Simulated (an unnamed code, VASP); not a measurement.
# Cross-check of SiTe2 between VASP and the unnamed code, part 2 of 2

One calculation is typed for both programs; each brings its own data sets. How far apart do they land? The cell is generated by rule, not measured, and may not be a known phase. The two relaxations start from unlike cells of this crystal (the structure described is the unnamed code's start), so only their ends are compared.

VASP 6.6.1 and the unnamed code.

So far: The structure; the unnamed code: relaxation of cell and atoms, PBEsol; VASP: relaxation of cell and atoms, PBEsol.

**3. VASP: relaxation of cell and atoms, PBEsol (continued)**

Level of this step: PBEsol; plane waves and PAW (Si, Te); invented cell (VASP).

Numbers of over 12 decimals in the logs are rounded to 6 here.

OUTCAR, selected parts (step 3):

```text
ion  position               nearest neighbor table
   1  0.500  0.500  0.500-   5 2.56   6 2.56   6 2.56   5 2.56
   2  0.000  0.000  0.000-   3 2.56   4 2.56   3 2.56   4 2.56
   3  0.000  0.500  0.860-   2 2.56   2 2.56
   4  0.500  0.000  0.140-   2 2.56   2 2.56
   5  0.000  0.500  0.360-   1 2.56   1 2.56
   6  0.500  0.000  0.640-   1 2.56   1 2.56

  LATTYP: Found a simple tetragonal cell.
 ALAT       =     3.9435883658
 C/A-ratio  =     2.9459998696

 Subroutine GETGRP returns: Found 16 space group operations
 (whereof  8 operations were pure point group operations)

The static configuration has the point symmetry D_2d.
 The point group associated with its full space group is D_4h.

 Found     40 irreducible k-points:

   k-points           NKPTS =     40   k-points in BZ     NKDIM =     40   number of bands    NBANDS=     22

   dimension x,y,z NGX =    30 NGY =   30 NGZ =   90
   dimension x,y,z NGXF=    60 NGYF=   60 NGZF=  180

   ENCUT  =  500.0 eV  36.75 Ry    6.06 a.u.   7.19  7.19 21.18*2*pi/ulx,y,z

   NELECT =      32.0000    total number of electrons

 k-points in reciprocal lattice and weights: Automatic mesh
   0.00000000  0.00000000  0.00000000       0.005
   0.16666667  0.00000000  0.00000000       0.019
   0.33333333  0.00000000  0.00000000       0.019
   0.50000000  0.00000000  0.00000000       0.009
   0.16666667  0.16666667  0.00000000       0.019
   0.33333333  0.16666667  0.00000000       0.037
   0.50000000  0.16666667  0.00000000       0.019
   0.33333333  0.33333333  0.00000000       0.019
   0.50000000  0.33333333  0.00000000       0.019
[...]
0.50000000  0.33333333  0.50000000       0.019
   0.50000000  0.50000000  0.50000000       0.005

 average (electrostatic) potential at core
       1 -84.8709       2 -84.8709       3 -88.7407       4 -88.7407       5 -88.7407
       6 -88.7407

 E-fermi :   5.7624

 k-point     1 :       0.0000    0.0000    0.0000
  band No.  band energies     occupation
    ...
     13       4.5016      2.00000
     14       4.5648      2.00000
     15       5.5712      2.07019
     16       5.5712      2.07019
     17       5.6069      2.05707
     18       6.2184     -0.00015
     19       6.3097     -0.00000
     20       6.5740     -0.00000
     21       8.6951     -0.00000
     22       8.6951     -0.00000

 k-point     2 :       0.1667    0.0000    0.0000
  band No.  band energies     occupation
    ...
     12       3.6574      2.00000
     13       4.3143      2.00000
     14       4.5884      2.00000
     15       4.6643      2.00000
     16       5.6300      2.01659
     17       6.0559     -0.01836
     18       6.5453     -0.00000
     19       7.5354     -0.00000
     20       7.8680     -0.00000
     21       8.6683     -0.00000
    ...

 k-point     3 :       0.3333    0.0000    0.0000
  band No.  band energies     occupation
    ...
     12       2.9315      2.00000
     13       3.7315      2.00000
     14       4.0584      2.00000
     15       5.0847      2.00000
     16       5.6990      1.64959
     17       6.1242     -0.00341
     18       6.5681     -0.00000
     19       7.9064     -0.00000
     20       8.2058     -0.00000
     21       8.4870     -0.00000
    ...

  Total        0.0095945     -0.0099888     -0.0099888      0.0000000      0.0000000      0.0000000
  in kB        0.0846677     -0.0881466     -0.0881466      0.0000000      0.0000000      0.0000000
  external PRESSURE =      -0.0305419 kB  Pullay stress =       0.0000000 kB

  energy-cutoff  :      500.00
  volume of cell :      181.56
      direct lattice vectors                 reciprocal lattice vectors
    -0.000000000 -2.784132808 -2.784132808     0.000000000 -0.179589134 -0.179589134
     0.000000000  2.784132808 -2.784132808     0.000000000  0.179589134 -0.179589134
    11.711341346  0.000000000  0.000000000     0.085387316 -0.000000000 -0.000000000

 POSITION                                       TOTAL-FORCE (eV/Angst)
 -----------------------------------------------------------------------------------
      5.85567      0.00000     -2.78413         0.000000     -0.000000     -0.000000
     -0.00000      0.00000     -5.56827         0.000000      0.000000      0.000000
     10.08411      1.39207     -1.39207        -0.002599     -0.000000     -0.000000
      1.62723     -1.39207     -1.39207         0.002599      0.000000      0.000000
      4.22844      1.39207     -1.39207        -0.002599     -0.000000     -0.000000
      7.48290      1.39207     -4.17620         0.002599      0.000000      0.000000
 -----------------------------------------------------------------------------------
    total drift:                               -0.000000      0.000000     -0.000000

  FREE ENERGIE OF THE ION-ELECTRON SYSTEM (eV)
  ---------------------------------------------------
  free  energy   TOTEN  =       -25.2660008647 eV

  energy  without entropy=      -25.2717213671  energy(sigma->0) =      -25.26790770

 reached required accuracy - stopping structural energy minimisation

 total charge
# of ion       s       p       d       tot
------------------------------------------
    1        0.764   0.786   0.000   1.550
    2        0.764   0.786   0.000   1.550
    3        1.393   1.965   0.038   3.396
    4        1.393   1.965   0.038   3.396
    5        1.393   1.965   0.038   3.396
    6        1.393   1.965   0.038   3.396
--------------------------------------------------
tot          7.101   9.432   0.150  16.683

[... 3 further parts left out ...]
```

CONTCAR:

```
SiTe2
   1.00000000000000
    -0.0000000000000000   -2.7841328083069290   -2.7841328083069290
     0.0000000000000000    2.7841328083069290   -2.7841328083069290
    11.7113413456844491    0.0000000000000000    0.0000000000000000
  Si              Te
     2     4
Direct
     0.5000000000000000    0.5000000000000000    0.5000000000000000
     1.0000000000000000    1.0000000000000000    0.0000000000000000
     0.0000000000000000    0.5000000000000000    0.8610550300262941
     0.5000000000000000    0.0000000000000000    0.1389449699737058
     0.0000000000000000    0.5000000000000000    0.3610550300262942
     0.5000000000000000    1.0000000000000000    0.6389449699737059
```

The run keeps the 16 symmetry operations of its start, so it cannot find a distortion of lower symmetry.

**4. Comparison**

Known differences besides the potentials themselves: the data sets hold 72 valence electrons in the unnamed code (on its default PAW (the set named soft_2) files) and 32 in VASP; the cutoff is 420 eV in the unnamed code and 500 eV in VASP; the unnamed code makes its cores anew for this functional, VASP keeps those of its PBE data sets; the unnamed code adds a Pulay correction to the stress that steers its cell, VASP none. Total energies have different zeros and are not compared.

Both answers:

| quantity | unnamed code | VASP | difference |
| --- | --- | --- | --- |
| volume (Å³) | 181.21 | 181.56 | -0.19 % |
| edge a after relaxation, in the typed setting (Å) | 3.933 | 3.937 | -0.12 % |
| edge c after relaxation, in the typed setting (Å) | 11.716 | 11.711 | +0.04 % |

**5. Outcome**

- difference in volume (relaxation of cell and atoms, PBEsol): -0.19 %

What this shows: The difference in volume is -0.19 % (relaxation of cell and atoms, PBEsol), within the 1.2 % picked in this series as the mark of a large difference, as far as the stopping tolerances let one tell. The data sets hold unlike numbers of valence electrons (72 in the unnamed code and 32 in VASP), so part of the differences may come from the potentials. How closely two codes agree says nothing of how well the functional describes the real material.

Wall times of the underlying runs (cell relaxation, PBEsol, SiTe2, 6 atoms, k-mesh 6×6×6), on shared hosts:

| program | cutoff | hardware | wall time |
| --- | --- | --- | --- |
| VASP | 500 eV | 2 MPI ranks of Intel Xeon Platinum 8488C (Sapphire Rapids) | not given |
| unnamed code | 420 eV | 4 threads of Arm Neoverse V2 | 2.1 min |

[Lines on the potential files, build, host, timing and source positions are cut from VASP's logs without a mark.]

[Logs are printed without paths, hosts, clocks, repeated set-up lines and the standing remarks that a program may print on its own settings, such as how far it seeks lower states.]

[Hosts, paths, dates, database ids (printed as entryN), source tags and the programs' standing remarks are cut or masked in the printed files.]

[VASP runs that did not converge can be left out without a line of their own.]
